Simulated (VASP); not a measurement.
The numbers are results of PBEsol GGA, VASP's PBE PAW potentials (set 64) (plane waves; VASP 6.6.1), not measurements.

Input for VASP

**KPOINTS**
```
Automatic mesh
0
Gamma
7 7 5
0 0 0
```

### INCAR
```
# general
SYSTEM  = GeO2
PREC    = Accurate
ENCUT   = 520
LREAL   = .FALSE.
LASPH   = .TRUE.
NBANDS  = 138

# electronic loop
EDIFF   = 1E-7
NELM    = 100
ALGO    = Normal
LMAXMIX = 4

# smearing
ISMEAR  = 0
SIGMA   = 0.01

# functional
GGA     = PS

# output
LWAVE   = .FALSE.
LCHARG  = .FALSE.
NEDOS   = 1001

# other
LOPTICS = .TRUE.
CSHIFT  = 0.1
```

File POSCAR:
```
GeO2
1
    2.4968551988    -4.3246804273     0.0000000000
    2.4968551988     4.3246804273     0.0000000000
    0.0000000000    -0.0000000000     5.6961556181
Ge O
3 6
Direct
  1.0000000000   0.4518345752   0.3333330000
  0.5481654248   0.5481654248   1.0000000000
  0.4518345752   1.0000000000   0.6666670000
  0.3038812635   0.3947406987   0.2451525739
  0.6052593013   0.9091405647   0.9118195739
  0.6961187365   0.0908594352   0.4215134261
  0.9091405647   0.6052593013   0.0881804261
  0.3947406987   0.3038812635   0.7548474261
  0.0908594352   0.6961187365   0.5784865739
```

POTCAR, in this order: Ge_d O (PBE.64 set). Program: vasp_std.

### Question
Estimate the energy per atom (σ→0).

### Answer

```
Quantity                        Value
---------------------  --------------
energy per atom (σ→0)  -6.775 eV/atom
```

**OSZICAR**
```
...
DAV:  10    -0.609785770909E+02   -0.19580E-02   -0.70145E-03  9936   0.253E-01    0.846E-02
DAV:  11    -0.609786056323E+02   -0.28541E-04   -0.33882E-04 10320   0.997E-02    0.543E-02
DAV:  12    -0.609786027689E+02    0.28635E-05   -0.61374E-05  9920   0.266E-02    0.105E-02
DAV:  13    -0.609786030358E+02   -0.26693E-06   -0.33186E-06 10176   0.592E-03    0.458E-03
DAV:  14    -0.609786026953E+02    0.34050E-06   -0.17613E-07  9752   0.546E-03    0.915E-04
DAV:  15    -0.609786026523E+02    0.42948E-07   -0.14578E-07  9888   0.101E-03
   1 F= -.60978603E+02 E0= -.60978603E+02  d E =-.815516E-17
 imaginary and real dielectric function
```

The compound is GeO2 in the quartz structure, a metastable form; rutile is stable. It was relaxed first.
